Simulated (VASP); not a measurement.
# AlNi3 with r2SCAN + rVV10: from relaxation to properties, part 8 of 13

Aim: relax AlNi3, then compute properties on the relaxed cell. The start is a computed cell from the Materials Project.

VASP 6.6.1, plane waves and PAW; the level of theory is named at each step.

Still holding for the runs below: The magnetic order is the only one that the search above brought to convergence with its moments; longer or canted patterns were not tried. The k-mesh is coarse for a metal.

So far, moment of the cell, from the last line of the log (μB): step 2 (magnetic order: ferromagnetic) 0.855; step 8 (relaxing cell and atoms (r2SCAN + rVV10)) 0.853; step 9 (density, ELF and potential (r2SCAN + rVV10)) 0.854.

## Step 10: Band structure (r2SCAN + rVV10)

Level of this step: r2SCAN with rVV10, spin-polarised from a ferromagnetic start; plane waves and PAW (Al, Ni) (VASP).

Levels along the symmetry lines show where the bands peak and cross; KPOINTS_OPT computes them in the converged potential.

Input file INCAR:

```
SYSTEM = AlNi3
PREC = Accurate
ENCUT = 400
EDIFF = 1E-06
NELM = 100
ISMEAR = 1
SIGMA = 0.2
LREAL = .FALSE.
ALGO = Normal
METAGGA = R2SCAN
LUSE_VDW = .TRUE.
IVDW_NL = 2
BPARAM = 11.95
CPARAM = 0.0093
LASPH = .TRUE.
NBANDS = 33
ISPIN = 2
MAGMOM = -0.02 0.323 0.323 0.323
LMAXMIX = 4
LORBIT = 11
LWAVE = .FALSE.
LCHARG = .FALSE.
KPAR = 8
```

Input file POSCAR:

```
AlNi3
1.0
    3.5153232948      0.0000000000      0.0000000000
    0.0000000000      3.5153232948      0.0000000000
    0.0000000000      0.0000000000      3.5153232948
Al Ni
1 3
Direct
    0.0000000000      0.0000000000      0.0000000000
    0.0000000000      0.5000000000      0.5000000000
    0.5000000000      0.0000000000      0.5000000000
    0.5000000000      0.5000000000      0.0000000000
```

Input file KPOINTS:

```
Automatic mesh
0
Gamma
6 6 6
0 0 0
```

Input file KPOINTS_OPT:

```
Line mode
16
Line-mode
Reciprocal
  0.00000000   0.00000000   0.00000000 GAMMA
  0.00000000   0.50000000   0.00000000 X

  0.00000000   0.50000000   0.00000000 X
  0.50000000   0.50000000   0.00000000 M

  0.50000000   0.50000000   0.00000000 M
  0.00000000   0.00000000   0.00000000 GAMMA

  0.00000000   0.00000000   0.00000000 GAMMA
  0.50000000   0.50000000   0.50000000 R

  0.50000000   0.50000000   0.50000000 R
  0.00000000   0.50000000   0.00000000 X

  0.50000000   0.50000000   0.00000000 M
  0.50000000   0.50000000   0.50000000 R
```

Potentials, in the order of the species: Al and Ni (PBE family, release 64).

Command:

```bash
mpirun -np 8 vasp_std
```

The log of the run:

```text
[... set-up lines as in an earlier step ...]
 entering main loop
       N       E                     dE             d eps       ncg     rms          rms(c)
Total rVV10 correction in eV:      0.8482919    38.8319069
Total rVV10 correction in eV:      0.8482919    38.8319069
Total rVV10 correction in eV:      0.8482919    38.8319069
Total rVV10 correction in eV:      0.8482919    38.8319069
Total rVV10 correction in eV:      0.8482919    38.8319069
Total rVV10 correction in eV:      0.8482919    38.8319069
Total rVV10 correction in eV:      0.8482919    38.8319069
Total rVV10 correction in eV:      0.8482919    38.8319069
DAV:   1     0.161820549129E+03    0.16182E+03   -0.11151E+04  2760   0.110E+03
DAV:   2    -0.373280527594E+02   -0.19915E+03   -0.18048E+03  2697   0.248E+02
DAV:   3    -0.515081577112E+02   -0.14180E+02   -0.13246E+02  2942   0.779E+01
DAV:   4    -0.517780966983E+02   -0.26994E+00   -0.26945E+00  3065   0.106E+01
DAV:   5    -0.517887220249E+02   -0.10625E-01   -0.10624E-01  3407   0.186E+00    0.208E+01
Total rVV10 correction in eV:      0.7728368    38.8319126
Total rVV10 correction in eV:      0.7728368    38.8319126
Total rVV10 correction in eV:      0.7728368    38.8319126
Total rVV10 correction in eV:      0.7728368    38.8319126
Total rVV10 correction in eV:      0.7728368    38.8319126
Total rVV10 correction in eV:      0.7728368    38.8319126
Total rVV10 correction in eV:      0.7728368    38.8319126
Total rVV10 correction in eV:      0.7728368    38.8319126
DAV:   6    -0.489161430351E+02    0.28726E+01   -0.27538E+01  3064   0.949E+01    0.220E+01
Total rVV10 correction in eV:      0.8068008    38.8319134
Total rVV10 correction in eV:      0.8068008    38.8319134
Total rVV10 correction in eV:      0.8068008    38.8319134
Total rVV10 correction in eV:      0.8068008    38.8319134
Total rVV10 correction in eV:      0.8068008    38.8319134
Total rVV10 correction in eV:      0.8068008    38.8319134
Total rVV10 correction in eV:      0.8068008    38.8319134
Total rVV10 correction in eV:      0.8068008    38.8319134
DAV:   7    -0.434370795122E+02    0.54791E+01   -0.89193E+00  3254   0.468E+01    0.317E+00
Total rVV10 correction in eV:      0.8027935    38.8319130
Total rVV10 correction in eV:      0.8027935    38.8319130
Total rVV10 correction in eV:      0.8027935    38.8319130
Total rVV10 correction in eV:      0.8027935    38.8319130
Total rVV10 correction in eV:      0.8027935    38.8319130
Total rVV10 correction in eV:      0.8027935    38.8319130
Total rVV10 correction in eV:      0.8027935    38.8319130
Total rVV10 correction in eV:      0.8027935    38.8319130
DAV:   8    -0.435020240537E+02   -0.64945E-01   -0.19747E-01  3200   0.389E+00    0.202E+00
Total rVV10 correction in eV:      0.7974321    38.8319130
Total rVV10 correction in eV:      0.7974321    38.8319130
Total rVV10 correction in eV:      0.7974321    38.8319130
Total rVV10 correction in eV:      0.7974321    38.8319130
Total rVV10 correction in eV:      0.7974321    38.8319130
Total rVV10 correction in eV:      0.7974321    38.8319130
Total rVV10 correction in eV:      0.7974321    38.8319130
Total rVV10 correction in eV:      0.7974321    38.8319130
DAV:   9    -0.434998939028E+02    0.21302E-02   -0.36095E-02  3765   0.348E+00    0.775E-01
Total rVV10 correction in eV:      0.7964742    38.8319130
Total rVV10 correction in eV:      0.7964742    38.8319130
Total rVV10 correction in eV:      0.7964742    38.8319130
Total rVV10 correction in eV:      0.7964742    38.8319130
Total rVV10 correction in eV:      0.7964742    38.8319130
Total rVV10 correction in eV:      0.7964742    38.8319130
Total rVV10 correction in eV:      0.7964742    38.8319130
Total rVV10 correction in eV:      0.7964742    38.8319130
DAV:  10    -0.435036183253E+02   -0.37244E-02   -0.10760E-02  3106   0.106E+00    0.346E-01
Total rVV10 correction in eV:      0.7962315    38.8319130
Total rVV10 correction in eV:      0.7962315    38.8319130
Total rVV10 correction in eV:      0.7962315    38.8319130
Total rVV10 correction in eV:      0.7962315    38.8319130
Total rVV10 correction in eV:      0.7962315    38.8319130
Total rVV10 correction in eV:      0.7962315    38.8319130
Total rVV10 correction in eV:      0.7962315    38.8319130
Total rVV10 correction in eV:      0.7962315    38.8319130
DAV:  11    -0.435041637309E+02   -0.54541E-03   -0.99376E-04  3228   0.335E-01    0.191E-01
Total rVV10 correction in eV:      0.7958477    38.8319130
Total rVV10 correction in eV:      0.7958477    38.8319130
Total rVV10 correction in eV:      0.7958477    38.8319130
Total rVV10 correction in eV:      0.7958477    38.8319130
Total rVV10 correction in eV:      0.7958477    38.8319130
Total rVV10 correction in eV:      0.7958477    38.8319130
Total rVV10 correction in eV:      0.7958477    38.8319130
Total rVV10 correction in eV:      0.7958477    38.8319130
DAV:  12    -0.435042561551E+02   -0.92424E-04   -0.34982E-04  3409   0.251E-01    0.778E-02
Total rVV10 correction in eV:      0.7959703    38.8319130
Total rVV10 correction in eV:      0.7959703    38.8319130
Total rVV10 correction in eV:      0.7959703    38.8319130
Total rVV10 correction in eV:      0.7959703    38.8319130
Total rVV10 correction in eV:      0.7959703    38.8319130
Total rVV10 correction in eV:      0.7959703    38.8319130
Total rVV10 correction in eV:      0.7959703    38.8319130
Total rVV10 correction in eV:      0.7959703    38.8319130
DAV:  13    -0.435042596044E+02   -0.34493E-05   -0.87444E-05  2952   0.107E-01    0.233E-02
Total rVV10 correction in eV:      0.7960026    38.8319130
Total rVV10 correction in eV:      0.7960026    38.8319130
Total rVV10 correction in eV:      0.7960026    38.8319130
Total rVV10 correction in eV:      0.7960026    38.8319130
Total rVV10 correction in eV:      0.7960026    38.8319130
Total rVV10 correction in eV:      0.7960026    38.8319130
Total rVV10 correction in eV:      0.7960026    38.8319130
Total rVV10 correction in eV:      0.7960026    38.8319130
DAV:  14    -0.435042573178E+02    0.22866E-05   -0.73370E-06  3338   0.246E-02    0.822E-03
Total rVV10 correction in eV:      0.7960150    38.8319130
Total rVV10 correction in eV:      0.7960150    38.8319130
Total rVV10 correction in eV:      0.7960150    38.8319130
Total rVV10 correction in eV:      0.7960150    38.8319130
Total rVV10 correction in eV:      0.7960150    38.8319130
Total rVV10 correction in eV:      0.7960150    38.8319130
Total rVV10 correction in eV:      0.7960150    38.8319130
Total rVV10 correction in eV:      0.7960150    38.8319130
DAV:  15    -0.435042565916E+02    0.72618E-06   -0.77115E-07  2080   0.112E-02
Total rVV10 correction in eV:      0.7960211    38.8319130
Total rVV10 correction in eV:      0.7960211    38.8319130
Total rVV10 correction in eV:      0.7960211    38.8319130
Total rVV10 correction in eV:      0.7960211    38.8319130
Total rVV10 correction in eV:      0.7960211    38.8319130
Total rVV10 correction in eV:      0.7960211    38.8319130
Total rVV10 correction in eV:      0.7960211    38.8319130
Total rVV10 correction in eV:      0.7960211    38.8319130
Total rVV10 correction in eV:      0.7960180    38.8319130
Total rVV10 correction in eV:      0.7960180    38.8319130
Total rVV10 correction in eV:      0.7960180    38.8319130
Total rVV10 correction in eV:      0.7960180    38.8319130
Total rVV10 correction in eV:      0.7960180    38.8319130
Total rVV10 correction in eV:      0.7960180    38.8319130
Total rVV10 correction in eV:      0.7960180    38.8319130
Total rVV10 correction in eV:      0.7960180    38.8319130
   1 F= -.43504257E+02 E0= -.43506749E+02  d E =0.747622E-02  mag=     0.8535
 Start KPOINTS_OPT (optional k-point list driver)
k-point batch [1-20\96]
       N       E                     dE             ncg
DAV:   1     0.888258108873E+04    0.50688E+03     2704
DAV:   2     0.497940874064E+04   -0.39032E+04     2746
DAV:   3     0.468903214676E+04   -0.29038E+03     2902
DAV:   4     0.468336177868E+04   -0.56704E+01     2967
DAV:   5     0.468313530641E+04   -0.22647E+00     3494
DAV:   6     0.468312405314E+04   -0.11253E-01     3492
DAV:   7     0.468312382078E+04   -0.23236E-03     3519
DAV:   8     0.468312381510E+04   -0.56812E-05     2161
DAV:   9     0.468312381498E+04   -0.11597E-06     1963
[...]
k-point batch [81-96\96]
       N       E                     dE             ncg
DAV:   1     0.100991317982E+05   -0.11952E+05     2200
DAV:   2     0.714883946828E+04   -0.29503E+04     2120
DAV:   3     0.693843235951E+04   -0.21041E+03     2431
DAV:   4     0.693451478841E+04   -0.39176E+01     2651
DAV:   5     0.693434666627E+04   -0.16812E+00     2923
DAV:   6     0.693433992816E+04   -0.67381E-02     2956
DAV:   7     0.693433983144E+04   -0.96718E-04     2989
DAV:   8     0.693433982910E+04   -0.23394E-05     2002
DAV:   9     0.693433982904E+04   -0.58964E-07     1798
```

The job ended after 73 s (8 MPI ranks of Intel Xeon Platinum 8259CL at 2.50GHz (Skylake/Cascade Lake), shared host; peak memory 2.1 GiB; 9.6 min of CPU time).

Parts of OUTCAR (step 10):

```text
   k-points           NKPTS =     20   k-points in BZ     NKDIM =     20   number of bands    NBANDS=     33

   NELECT =      33.0000    total number of electrons

 E-fermi :   9.8944

 k-point     3 :       0.3333    0.0000    0.0000
  band No.  band energies     occupation
    ...
     13       8.5089      1.00000
     14       8.7053      1.00000
     15       8.8554      1.00000
     16       9.1154      1.00000
     17       9.5060      1.00961
     18      13.5485     -0.00000
     19      13.5485     -0.00000
     20      16.6081      0.00000
     21      17.9843      0.00000
     22      18.3520      0.00000
    ...

 k-point     4 :       0.5000    0.0000    0.0000
  band No.  band energies     occupation
    ...
     13       8.3426      1.00000
     14       8.4298      1.00000
     15       8.5692      1.00000
     16       9.1160      1.00000
     17       9.5064      1.00966
     18      15.7569      0.00000
     19      15.7569      0.00000
     20      15.7639      0.00000
     21      15.7639      0.00000
     22      16.5397      0.00000
    ...

  Total        0.0090668      0.0090668      0.0090668      0.0000000     -0.0000000      0.0000000
  in kB        0.3344036      0.3344036      0.3344036      0.0000000     -0.0000000      0.0000000
  external PRESSURE =       0.3344036 kB  Pullay stress =       0.0000000 kB

  FREE ENERGIE OF THE ION-ELECTRON SYSTEM (eV)
  ---------------------------------------------------
  free  energy   TOTEN  =       -43.5042565916 eV

  energy  without entropy=      -43.5117328069  energy(sigma->0) =      -43.50674866

[... 15 parts as in an earlier step ...]

[... 8 further parts left out ...]
```

This step gave:

```yaml
bands: 33
pressure: 0.03344 GPa
```

Spin up. The electronic bands at the labelled points (eV, zero at the Fermi level; # counts the bands kept):

```csv
point,#14,#15,#16,#17,#18,#19,#20,#21
Γ,-0.39,-0.39,-0.39,0.89,0.89,0.89,6.86,6.86
0.47 of the way,-0.86,-0.79,-0.72,-0.39,2.52,2.52,6.78,7.77
X,-1.46,-1.33,-0.78,-0.39,5.86,5.86,5.87,5.87
0.47 of the way,-1.35,-0.98,-0.96,-0.81,2.53,2.72,6.50,6.83
M,-1.46,-1.34,-1.24,-0.79,0.68,0.68,8.61,8.61
0.47 of the way,-1.06,-1.05,-0.77,-0.20,0.81,4.24,5.02,7.99
Γ,-0.39,-0.39,-0.39,0.89,0.89,0.89,6.86,6.86
0.53 of the way,-1.23,-1.23,-0.49,0.45,1.08,1.08,6.31,6.31
R,-1.35,-1.35,-0.54,-0.54,-0.54,-0.32,3.82,4.22
0.53 of the way,-1.33,-1.22,-0.92,-0.64,1.86,2.33,4.42,4.66
X,-1.46,-1.33,-0.78,-0.39,5.86,5.86,5.87,5.87
jump to M,-1.46,-1.34,-1.24,-0.79,0.68,0.68,8.61,8.61
0.53 of the way,-1.30,-1.00,-0.97,-0.79,0.19,0.19,5.11,5.46
R,-1.35,-1.35,-0.54,-0.54,-0.54,-0.32,3.82,4.22
```

Of the projections kept (Al, Ni), the largest for each band there; the rest of the weight can lie on other orbitals:

```csv
point,#14,#15,#16,#17,#18,#19,#20,#21
Γ,Ni 1.00,Ni 1.00,Ni 1.00,Ni 0.76,Ni 0.76,Ni 0.76,Ni 1.00,Ni 1.00
X,Ni 1.00,Ni 1.00,Ni 1.00,Ni 1.00,Ni 1.00,Ni 1.00,Ni 0.69,Ni 0.69
M,Ni 1.00,Ni 1.00,Ni 1.00,Ni 0.96,Ni 0.97,Ni 0.97,Ni 1.00,Ni 1.00
Γ,Ni 1.00,Ni 1.00,Ni 1.00,Ni 0.76,Ni 0.76,Ni 0.76,Ni 1.00,Ni 1.00
R,Ni 1.00,Ni 1.00,Ni 1.00,Ni 1.00,Ni 1.00,Ni 1.00,Ni 0.65,Ni 1.00
X,Ni 1.00,Ni 1.00,Ni 1.00,Ni 1.00,Ni 1.00,Ni 1.00,Ni 0.69,Ni 0.69
```

Spin down. The electronic bands at the labelled points (eV, zero at the Fermi level; # counts the bands kept):

```csv
point,#13,#14,#15,#16,#17,#18,#19,#20
Γ,0.00,0.52,0.52,0.52,0.70,0.70,0.70,7.03
0.47 of the way,-0.65,-0.47,-0.47,-0.25,0.52,2.60,2.60,6.92
X,-0.97,-0.95,-0.95,-0.51,0.52,5.87,5.87,5.93
0.47 of the way,-1.04,-0.94,-0.67,-0.59,0.06,2.78,2.91,6.54
M,-1.38,-1.27,-0.94,-0.59,-0.49,1.24,1.24,8.63
0.47 of the way,-0.93,-0.86,-0.61,-0.08,0.11,1.33,4.32,5.11
Γ,0.00,0.52,0.52,0.52,0.70,0.70,0.70,7.03
0.53 of the way,-1.08,-0.90,-0.90,0.28,0.44,1.49,1.49,6.45
R,-1.47,-1.06,-1.06,-0.47,0.21,0.21,0.21,3.95
0.53 of the way,-1.02,-0.87,-0.85,-0.62,0.14,2.12,2.43,4.59
X,-0.97,-0.95,-0.95,-0.51,0.52,5.87,5.87,5.93
jump to M,-1.38,-1.27,-0.94,-0.59,-0.49,1.24,1.24,8.63
0.53 of the way,-1.14,-1.01,-0.91,-0.76,-0.03,0.75,0.75,5.18
R,-1.47,-1.06,-1.06,-0.47,0.21,0.21,0.21,3.95
```

Of the projections kept (Al, Ni), the largest for each band there; the rest of the weight can lie on other orbitals:

```csv
point,#13,#14,#15,#16,#17,#18,#19,#20
Γ,Ni 1.00,Ni 1.00,Ni 1.00,Ni 1.00,Ni 0.75,Ni 0.75,Ni 0.75,Ni 1.00
X,Ni 1.00,Ni 1.00,Ni 1.00,Ni 1.00,Ni 1.00,Ni 1.00,Ni 1.00,Ni 0.70
M,Ni 1.00,Ni 1.00,Ni 1.00,Ni 0.97,Ni 1.00,Ni 0.97,Ni 0.97,Ni 1.00
Γ,Ni 1.00,Ni 1.00,Ni 1.00,Ni 1.00,Ni 0.75,Ni 0.75,Ni 0.75,Ni 1.00
R,Ni 1.00,Ni 1.00,Ni 1.00,Ni 1.00,Ni 1.00,Ni 1.00,Ni 1.00,Ni 0.66
X,Ni 1.00,Ni 1.00,Ni 1.00,Ni 1.00,Ni 1.00,Ni 1.00,Ni 1.00,Ni 0.70
```

There is no gap at this level.

Spin up: of the bands kept, 3 cross the Fermi level on this path. Spin down: of the bands kept, 4 cross the Fermi level on this path.

(Part 8 of 13 ends here.)

[Lines on the potential files, build, host, timing and source positions are cut from VASP's logs without a mark.]

[Logs are printed without paths, hosts, clocks, repeated set-up lines and the standing remarks that a program may print on its own settings, such as how far it seeks lower states.]

[Hosts, paths, dates, database ids (printed as entryN), source tags and the programs' standing remarks are cut or masked in the printed files.]

[A measured line is paired with the nearest computed mode of its activity, which favours agreement.]

[In band tables of VASP the shares of atoms and orbitals are scaled to a sum of 1 inside the atoms' spheres.]
